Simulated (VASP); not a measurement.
These are LDA (Ceperley-Alder, Perdew-Zunger), VASP's LDA PAW potentials (set 64) (plane waves; VASP 6.6.1) values and carry that method's errors.

A VASP calculation is set up with these files.

### KPOINTS
```
Regular mesh
0
gamma
  6 6 6
0 0 0
```

**INCAR**
```
SYSTEM=ZnGeP2
PREC=Accurate; ENCUT=500; LREAL=.FALSE.
LASPH=.TRUE.
EDIFF=1E-6; NELM=100; ALGO=Normal
LMAXMIX=4
ISMEAR=0; SIGMA=0.05
IBRION=2; NSW=40; ISIF=3
EDIFFG=-0.02
LWAVE=.FALSE.; LCHARG=.FALSE.
```

POSCAR:
```
ZnGeP2
1.0
 -2.6903035465   2.6903035465   5.3002762236
  2.6903035465  -2.6903035465   5.3002762236
  2.6903035465   2.6903035465  -5.3002762236
Zn Ge P
2 2 4
direct
  0.0000000000   0.0000000000   0.0000000000
  0.7500000000   0.2500000000   0.5000000000
  0.5000000000   0.5000000000   0.0000000000
  0.2500000000   0.7500000000   0.5000000000
  0.8750000000   0.8741519604   0.4991519604
  0.1258480396   0.6250000000   0.0008480396
  0.3750000000   0.3758480396   0.5008480396
  0.6241519604   0.1250000000   0.9991519604
```

POTCAR, in this order: Zn Ge_d P (LDA.64 set). Program: vasp_std.

What will the output report for the number of irreducible k-points (NKPTS), largest plane-wave count, number of space-group operations, FFT grid (NGX, NGY, NGZ)?

- number of irreducible k-points (NKPTS) = 30
- largest plane-wave count = 3913
- number of space-group operations = 8
- FFT grid (NGX, NGY, NGZ) = 48 × 48 × 48

The compound is ZnGeP2 in the chalcopyrite structure. This run relaxes it. Symmetry was kept, so distortions that lower it aren't found.
